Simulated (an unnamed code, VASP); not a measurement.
# P2O5 in two plane-wave programs, part 2 of 3

Wanted: the spread between two codes on one cell, functional and k mesh.  The structure shown is frame 165 of the unnamed code's trajectory.

VASP 6.6.1 and the unnamed code.

So far: Starting point; the unnamed code: dynamics, PBEsol.

### Step 3. VASP: single point, PBEsol

Level of this step: PBEsol; plane waves and PAW (P, O) (VASP).

The same cell, functional, mesh and smearing now go to VASP, with its own data sets and cutoff.

Lines of VASP's logs that name or quote its potential files are left out.

The input, INCAR:

```
SYSTEM = P2O5
PREC = Accurate
ENCUT = 520
EDIFF = 1E-06
NELM = 120
ISMEAR = -1
SIGMA = 0.1
LREAL = .FALSE.
ALGO = Normal
GGA = PS
NBANDS = 100
LORBIT = 11
LWAVE = .FALSE.
LCHARG = .FALSE.
ISIF = 2
LASPH = .TRUE.
GGA_COMPAT = .FALSE.
```

The input, POSCAR:

```
P2O5
1.0
    7.4285031049      0.0000000000      0.0000000000
    0.0000000000      7.4285031049      0.0000000000
    0.0000000000      0.0000000000      7.4285031049
P O
8 20
Direct
    0.9903260315      0.6394075540      0.9978445045
    0.9101504044      0.7386445052      0.3696879386
    0.8310044316      0.3216883625      0.8437160100
    0.4856274473      0.8362163833      0.2529117877
    0.6016984764      0.0105546022      0.8509762883
    0.4463658362      0.5278962591      0.5227574042
    0.6375614216      0.2428847339      0.3473221945
    0.1862387321      0.2685784702      0.9406207282
    0.9204846392      0.8047350746      0.8989401910
    0.8396396982      0.6464824652      0.5216146437
    0.8310876246      0.2605868198      0.3614238242
    0.4045742403      0.7067539618      0.4019428891
    0.7168468431      0.1715248519      0.9694272047
    0.3622273508      0.2631711897      0.8666343554
    0.1679412369      0.5673400065      0.9129827240
    0.8614700579      0.4586882380      0.9896338470
    0.9917672371      0.6144648438      0.2073328877
    0.4761396677      0.0936097071      0.3122218524
    0.5411551888      0.4192163557      0.3555887320
    0.7015041828      0.8368111337      0.2639480623
    0.2054996785      0.4461516611      0.4683192496
    0.5811395565      0.0252466604      0.6369026079
    0.7523751314      0.3073209996      0.6589227912
    0.1534313150      0.1581563585      0.0927609493
    0.4259376291      0.5421302170      0.7202451052
    0.0297438120      0.2071681028      0.8156417133
    0.0269525364      0.8819743234      0.4232999510
    0.1790971716      0.2734482266      0.4746448847
```

The input, KPOINTS:

```
Automatic mesh
0
Gamma
1 1 1
0 0 0
```

Potentials, in the order of the species: P and O (PBE family, release 64).

On the command line:

```console
mpirun -np 4 vasp_gam
```

Numbers of over 12 decimals in the logs are rounded to 6 here.

Log:

```text
[banner, memory and clock lines left out]
running    4 mpi-ranks, on    1 nodes
 distrk:  each k-point on    4 cores,    1 groups
 distr:  one band on    1 cores,    4 groups

 POSCAR found type information on POSCAR P O
 POSCAR found :  2 types and      28 ions
|                                                                             |
|               ----> ADVICE to this user running VASP <----                  |
|                                                                             |
|     You have a (more or less) 'large supercell' and for larger cells it     |
|     might be more efficient to use real-space projection operators.         |
|     Therefore, try LREAL= Auto in the INCAR file.                           |
|     Mind: For very accurate calculation, you might also keep the            |
|     reciprocal projection scheme (i.e. LREAL=.FALSE.).                      |
|                                                                             |

|                                                                             |
|               ----> ADVICE to this user running VASP <----                  |
|                                                                             |
|     You enforced a specific xc type in the INCAR file but a different       |
|     [... a line on the potential file left out ...]
|     I HOPE YOU KNOW WHAT YOU ARE DOING!                                     |
|                                                                             |

 LDA part: xc-table for (Slater+PW92), standard interpolation
 POSCAR, INCAR and KPOINTS ok, starting setup
 FFT: planning ... GRIDC
 FFT: planning ... GRID_SOFT
 FFT: planning ... GRID
 WAVECAR not read
 entering main loop
       N       E                     dE             d eps       ncg     rms          rms(c)
DAV:   1     0.150608366543E+04    0.15061E+04   -0.96288E+04   208   0.157E+03
DAV:   2    -0.807209090304E+02   -0.15868E+04   -0.15168E+04   252   0.370E+02
DAV:   3    -0.210465316460E+03   -0.12974E+03   -0.12775E+03   232   0.115E+02
DAV:   4    -0.213461298579E+03   -0.29960E+01   -0.29727E+01   232   0.183E+01
DAV:   5    -0.213562424325E+03   -0.10113E+00   -0.10096E+00   240   0.301E+00    0.541E+01
DAV:   6    -0.188933029628E+03    0.24629E+02   -0.10394E+02   224   0.387E+01    0.317E+01
DAV:   7    -0.190123618207E+03   -0.11906E+01   -0.18139E+01   288   0.233E+01    0.206E+01
DAV:   8    -0.186883818913E+03    0.32398E+01   -0.57166E+00   312   0.131E+01    0.130E+01
DAV:   9    -0.186956460018E+03   -0.72641E-01   -0.75625E+00   256   0.110E+01    0.848E+00
DAV:  10    -0.186080274216E+03    0.87619E+00   -0.13897E+00   256   0.566E+00    0.477E+00
DAV:  11    -0.185849549345E+03    0.23072E+00   -0.90344E-01   232   0.373E+00    0.232E+00
DAV:  12    -0.185835457217E+03    0.14092E-01   -0.77705E-01   248   0.235E+00    0.187E+00
DAV:  13    -0.185815446768E+03    0.20010E-01   -0.16397E-01   256   0.122E+00    0.148E+00
DAV:  14    -0.185814315269E+03    0.11315E-02   -0.13684E-01   240   0.887E-01    0.116E+00
DAV:  15    -0.185813154409E+03    0.11609E-02   -0.77520E-02   240   0.600E-01    0.118E+00
DAV:  16    -0.185808457561E+03    0.46968E-02   -0.37547E-02   248   0.403E-01    0.505E-01
DAV:  17    -0.185808183604E+03    0.27396E-03   -0.96986E-03   240   0.213E-01    0.227E-01
DAV:  18    -0.185808136514E+03    0.47089E-04   -0.14997E-03   240   0.877E-02    0.613E-02
DAV:  19    -0.185808209372E+03   -0.72858E-04   -0.11478E-04   224   0.394E-02    0.437E-02
DAV:  20    -0.185808224599E+03   -0.15227E-04   -0.39135E-05   232   0.209E-02    0.304E-02
DAV:  21    -0.185808224714E+03   -0.11467E-06   -0.19061E-05   232   0.120E-02    0.553E-03
DAV:  22    -0.185808227235E+03   -0.25211E-05   -0.23830E-06   152   0.613E-03    0.432E-03
DAV:  23    -0.185808227673E+03   -0.43842E-06   -0.60947E-07   152   0.287E-03
   1 F= -.18580823E+03 E0= -.18564968E+03  d E =-.317097E+00
```

Hardware: 4 MPI ranks of AMD EPYC 7R43 (Zen 3), shared host.

From OUTCAR (step 3):

```text
ion  position               nearest neighbor table
   1  0.990  0.639  0.998-   9 1.52  15 1.56  17 1.57  16 1.65   3 2.88   2 2.92
   2  0.910  0.739  0.370-  10 1.42  27 1.43  17 1.63  20 1.88   1 2.92
   3  0.831  0.322  0.844-  23 1.50  16 1.50  13 1.68  26 1.72   8 2.76   5 2.87   1 2.88
   4  0.486  0.836  0.253-  12 1.59  20 1.61  18 1.96
   5  0.602  0.011  0.851-  22 1.60  13 1.71   3 2.87
   6  0.446  0.528  0.523-  25 1.48  12 1.63  19 1.64  21 1.93   7 2.86
   7  0.638  0.243  0.347-  11 1.45  19 1.49  18 1.65   6 2.86
   8  0.186  0.269  0.941-  24 1.42  14 1.42  26 1.56  15 2.23   3 2.76
   9  0.920  0.805  0.899-   1 1.52
  10  0.840  0.646  0.522-   2 1.42
  11  0.831  0.261  0.361-   7 1.45
  12  0.405  0.707  0.402-   4 1.59   6 1.63
  13  0.717  0.172  0.969-   3 1.68   5 1.71
  14  0.362  0.263  0.867-   8 1.42
  15  0.168  0.567  0.913-   1 1.56   8 2.23
  16  0.861  0.459  0.990-   3 1.50   1 1.65
  17  0.992  0.614  0.207-   1 1.57   2 1.63
  18  0.476  0.094  0.312-   7 1.65   4 1.96
  19  0.541  0.419  0.356-   7 1.49   6 1.64
  20  0.702  0.837  0.264-   4 1.61   2 1.88
  21  0.205  0.446  0.468-  28 1.30   6 1.93
  22  0.581  0.025  0.637-   5 1.60
  23  0.752  0.307  0.659-   3 1.50
  24  0.153  0.158  0.093-   8 1.42
  25  0.426  0.542  0.720-   6 1.48
  26  0.030  0.207  0.816-   8 1.56   3 1.72
  27  0.027  0.882  0.423-   2 1.43
  28  0.179  0.273  0.475-  21 1.30

  LATTYP: Found a simple cubic cell.
 ALAT       =     7.4285031049

 Subroutine GETGRP returns: Found  1 space group operations
 (whereof  1 operations were pure point group operations)

The static configuration has the point symmetry C_1 .

 Found      1 irreducible k-points:

   k-points           NKPTS =      1   k-points in BZ     NKDIM =      1   number of bands    NBANDS=    100

   dimension x,y,z NGX =    56 NGY =   56 NGZ =   56
   dimension x,y,z NGXF=   112 NGYF=  112 NGZF=  112

   ENCUT  =  520.0 eV  38.22 Ry    6.18 a.u.  13.81 13.81 13.81*2*pi/ulx,y,z

   NELECT =     160.0000    total number of electrons

 k-points in reciprocal lattice and weights: Automatic mesh
   0.00000000  0.00000000  0.00000000       1.000

 average (electrostatic) potential at core
       1 -89.3256       2 -88.3533       3 -89.8743       4 -89.0868       5 -88.1386
       6 -90.5013       7 -90.0976       8 -88.2618       9 -73.0429      10 -72.8682
      11 -74.2871      12 -76.2974      13 -75.0438      14 -73.2465      15 -73.9344
      16 -76.4925      17 -75.8411      18 -75.0104      19 -77.5361      20 -74.6594
      21 -77.1871      22 -73.4084      23 -73.4986      24 -72.9666      25 -74.4662
      26 -75.3012      27 -72.6424      28 -75.9304

 E-fermi :   0.5965

 k-point     1 :       0.0000    0.0000    0.0000
  band No.  band energies     occupation
    ...
     77       0.1009      1.98602
     78       0.2064      1.96037
     79       0.3458      1.84937
     80       0.4754      1.54127
     81       0.6664      0.66407
     82       2.4188      0.00000
     83       3.5312      0.00000
     84       3.6586      0.00000
     85       3.9280      0.00000
     86       4.1875      0.00000
    ...

  Total        0.9788719      1.2964870      5.2729326      2.1684695     -2.3714712     -6.7489298
  in kB        3.8258904      5.0672789     20.6090929      8.4753954     -9.2688212    -26.3779819
  external PRESSURE =       9.8340874 kB  Pullay stress =       0.0000000 kB

  energy-cutoff  :      520.00
  volume of cell :      409.92
      direct lattice vectors                 reciprocal lattice vectors
     7.428503105  0.000000000  0.000000000     0.134616623  0.000000000  0.000000000
     0.000000000  7.428503105  0.000000000     0.000000000  0.134616623  0.000000000
     0.000000000  0.000000000  7.428503105     0.000000000  0.000000000  0.134616623

 POSITION                                       TOTAL-FORCE (eV/Angst)
 -----------------------------------------------------------------------------------
      7.35664      4.74984      7.41249         0.685410      1.935332     -3.283138
      6.76106      5.48702      2.74623        -1.415734      1.280880     -2.063023
      6.17312      2.38966      6.26755        -0.735778     -5.966820     -2.965647
      3.60749      6.21184      1.87876         2.256109      1.982437     -0.981350
      4.46972      0.07840      6.32148        -0.758326      0.489753     -3.224462
      3.31583      3.92148      3.88331        -2.938977      1.647096      0.132116
      4.73613      1.80427      2.58008        -0.633454     -6.477624      0.177948
      1.38347      1.99514      6.98740        -0.396079      1.381499     -0.852943
      6.83782      5.97798      6.67778         0.222341     -1.962738      2.086038
      6.23727      4.80240      3.87482        -2.512557     -3.489195      2.577735
      6.17374      1.93577      2.68484         0.322036     -0.947604     -1.600805
      3.00538      5.25012      2.98583         0.267060     -0.950520      1.653104
      5.32510      1.27417      7.20139         0.359852      0.191747     -1.802334
      2.69081      1.95497      6.43780         4.084587     -0.083035     -2.037505
      1.24755      4.21449      6.78209        -1.102956     -1.857517      1.570409
      6.39943      3.40737      7.35150        -1.080534      1.315904     -0.129403
      7.36735      4.56455      1.54017        -0.171858      1.375607      1.433520
      3.53700      0.69538      2.31934         2.867045      2.067345     -0.070626
      4.01997      3.11415      2.64149        -1.864498      2.786262      1.115296
      5.21113      6.21625      1.96074         0.040588     -1.152471     -0.066156
      1.52655      3.31424      3.47891         0.966826     -1.087733      0.117621
      4.31700      0.18754      4.73123         0.784888     -0.419903      4.442311
      5.58902      2.28293      4.89481         0.240980      2.291008      2.393112
      1.13976      1.17487      0.68907        -0.957100     -1.229052      5.417375
      3.16408      4.02722      5.35034         1.870187      0.241684     -1.711962
      0.22095      1.53895      6.05900        -2.890127      2.545550     -1.654568
      0.20022      6.55175      3.14449         2.316128      2.846882     -0.659836
      1.33042      2.03131      3.52590         0.173941      1.245222     -0.012827
 -----------------------------------------------------------------------------------
    total drift:                                0.002029     -0.000826      0.000171

  FREE ENERGIE OF THE ION-ELECTRON SYSTEM (eV)
  ---------------------------------------------------
  free  energy   TOTEN  =      -185.8082276731 eV

  energy  without entropy=     -185.4911308721  energy(sigma->0) =     -185.64967927

 total charge
# of ion       s       p       d       tot
------------------------------------------
    1        0.918   1.468   0.000   2.386
    2        0.953   1.561   0.000   2.513
    3        0.918   1.446   0.000   2.364
    4        1.119   1.159   0.000   2.277
    5        1.121   1.150   0.000   2.271
    6        0.951   1.358   0.000   2.309
    7        0.956   1.476   0.000   2.432
    8        0.976   1.624   0.000   2.600
    9        1.587   3.435   0.000   5.022
   10        1.593   3.564   0.000   5.157
   11        1.615   3.435   0.000   5.050
   12        1.572   3.611   0.000   5.184
   13        1.574   3.502   0.000   5.076
   14        1.594   3.576   0.000   5.170
   15        1.587   3.436   0.000   5.023
   16        1.577   3.680   0.000   5.258
   17        1.566   3.640   0.000   5.206
   18        1.586   3.379   0.000   4.964
   19        1.577   3.668   0.000   5.244
   20        1.559   3.506   0.000   5.065
   21        1.598   3.289   0.000   4.888
   22        1.593   3.349   0.000   4.943
   23        1.594   3.490   0.000   5.084
   24        1.601   3.539   0.000   5.140
   25        1.616   3.400   0.000   5.015
   26        1.582   3.558   0.000   5.139
   27        1.597   3.525   0.000   5.122
   28        1.619   3.182   0.000   4.801
--------------------------------------------------
tot         39.700  81.003   0.000 120.704
```

The gap is under twice the smearing width, so the edge states are partly filled and the run can't tell a small gap from a semimetal. The PAW data sets were made with PBE, which is usual practice but a small mismatch for other functionals.

### Step 4. Side by side

Known differences besides the PAW data sets themselves: the cutoff is 320 eV in the unnamed code and 520 eV in VASP; the unnamed code makes its cores anew for this functional, VASP keeps those of its PBE data sets. Total energies have different zeros and are not compared.

Forces on 10 of the 28 atoms, picked by the larger force of the two programs (eV/Å; atoms numbered as in POSCAR):

| atom | unnamed code x, y, z | VASP x, y, z |
| --- | --- | --- |
| P1 | 0.748, 2.037, -3.392 | 0.685, 1.935, -3.283 |
| P3 | -0.721, -6.016, -3.066 | -0.736, -5.967, -2.966 |
| P7 | -0.619, -6.632, 0.179 | -0.633, -6.478, 0.178 |
| O10 | -2.573, -3.546, 2.664 | -2.513, -3.489, 2.578 |
| O14 | 4.236, -0.061, -2.102 | 4.085, -0.083, -2.038 |
| O19 | -1.941, 2.891, 1.061 | -1.864, 2.786, 1.115 |
| O22 | 0.778, -0.429, 4.526 | 0.785, -0.420, 4.442 |
| O24 | -0.986, -1.315, 5.556 | -0.957, -1.229, 5.417 |
| O26 | -2.970, 2.538, -1.691 | -2.890, 2.546, -1.655 |
| O27 | 2.364, 2.921, -0.646 | 2.316, 2.847, -0.660 |

The forces differ by 98 meV/Å r.m.s., which is 4.8 % of the r.m.s. force of 2.06 eV/Å (both taken over all components).

### Step 5. The unnamed code: dynamics, PBEsol

This run makes the geometry at which the two programs are then compared.

The structure compared here is frame 132 of the unnamed code's trajectory.

The input, input.yaml:

```yaml
crystal:
  lattice:
    - [7.4285031049, 0.0, 0.0]
    - [0.0, 7.4285031049, 0.0]
    - [0.0, 0.0, 7.4285031049]
  atoms:
    - { symbol: P, position: [1.0571947198, 0.5834650004, 0.8920174636] }
    - { symbol: P, position: [-0.1639542849, 0.8022128733, 0.2592511083] }
    - { symbol: P, position: [0.9280328023, 0.1944280493, 0.8529408426] }
    - { symbol: P, position: [0.4589799643, 0.9627015452, 0.243350164] }
    - { symbol: P, position: [0.5737299924, 1.0497165656, 0.7532697248] }
    - { symbol: P, position: [0.5713313404, 0.6474145912, 0.4567427394] }
    - { symbol: P, position: [0.5816021512, 0.2707360927, 0.4482657952] }
    - { symbol: P, position: [0.2766968599, 0.2747339347, 0.9720571144] }
    - { symbol: O, position: [1.0406531361, 0.7104656105, 0.7355034177] }
    - { symbol: O, position: [-0.2636772377, 0.6145416193, 0.3457796426] }
    - { symbol: O, position: [0.7052122124, 0.2810635706, 0.3031505279] }
    - { symbol: O, position: [0.4208890991, 0.7910538966, 0.3704292727] }
    - { symbol: O, position: [0.744693091, 1.108192111, 0.9086659822] }
    - { symbol: O, position: [0.4002364, 0.1524727355, 0.8769591815] }
    - { symbol: O, position: [0.2396720099, 0.440505586, 0.8627723554] }
    - { symbol: O, position: [0.9112170947, 0.418648779, -0.1392011147] }
    - { symbol: O, position: [0.9949233016, 0.6832214901, 0.079547099] }
    - { symbol: O, position: [0.4431315017, 0.1124271389, 0.3910093566] }
    - { symbol: O, position: [0.493945231, 0.4454125639, 0.5040269145] }
    - { symbol: O, position: [0.6842413234, -0.1012870613, 0.1598518472] }
    - { symbol: O, position: [0.0761527585, 0.4713532268, 0.5460692728] }
    - { symbol: O, position: [0.6690539613, 1.2124416061, 0.6211881888] }
    - { symbol: O, position: [1.0093903056, 0.1440775029, 0.6739567753] }
    - { symbol: O, position: [0.344183333, 0.3683550485, 0.1490118501] }
    - { symbol: O, position: [0.6826786902, 0.7333815978, 0.6228101512] }
    - { symbol: O, position: [0.0792787624, 1.155883004, 0.9929007708] }
    - { symbol: O, position: [-0.0296380998, 0.9100043618, 0.3452189717] }
    - { symbol: O, position: [1.1919946997, 0.5616619888, 0.4679050884] }
kpoints:
  mp_grid: { grid: [1, 1, 1] }
scf:
  occupations: { method: fermi_dirac, width: 0.1 }
  n_extra_bands: 20
hamiltonian:
  xc: pbesol
  pseudopotentials: { kind: paw, paw: { folder: soft_1 }, xc_functional: pbe }
output:
  forces: true
basis:
  ecutwfc: 320
md:
  timestep: 1.5
  n_steps: 396
  ensemble: nvt_langevin
  temperature: 1210
  seed: 0
```

On the command line:

```console
dft run input.yaml --threads 8 --pin off --max-ram 23552MiB --backend cpu --events-out ev --progress --plain --runs-dir out
```

Log:

```text
[...]
Crystal: 28 atoms, lattice volume = 409.925 Å³
Basis set: ecut = 320 eV, 5377 PW (Γ), exchange–correlation on 90×90×90 points (8 copies of the dense FFT grid, shifted against one another)
Bands: 100, of which v1, the nominal top of the filled ones, is band 80 counted from 1 (79 counted from 0)
Symmetry: 1 space group operations
k-points: 1
[...]
SCF iter   1: F=—  HF=-17133.403731 eV  |F-HF|=—  |Δ(HF+E_count)|=         —  Δρ=1.02e-1  dr2=4.06e1  ethr=3.10e-3  ⟨swp⟩=7.0  Hψ=499  notcnv=0  defer=9
[...]
SCF 38 converged in 15 iterations: F = -17126.559901 eV  dr2 = 2.07e-8
md step    37: t =    55.50 fs  T =  1316.4 K  F+E_penalty+E_count = -17126.55990110 eV  E_kin = 4.764459 eV  (15 SCF iters)
[...]
md step    38: t =    57.00 fs  T =  1311.1 K  F+E_penalty+E_count = -17126.69394408 eV  E_kin = 4.745113 eV  (15 SCF iters)
[...]
md step    39: t =    58.50 fs  T =  1385.1 K  F+E_penalty+E_count = -17126.74915483 eV  E_kin = 5.013206 eV  (15 SCF iters)
[...]
```

The job ended after 6.6 min (8 threads of Arm Neoverse V1, shared host; peak memory 0.4 GiB).

(Continued in part 3 of 3.)

[Lines on the potential files, build, host, timing and source positions are cut from VASP's logs without a mark.]

[Logs are printed without paths, hosts, clocks, repeated set-up lines and the standing remarks that a program may print on its own settings, such as how far it seeks lower states.]

[Hosts, paths, dates, database ids (printed as entryN), source tags and the programs' standing remarks are cut or masked in the printed files.]
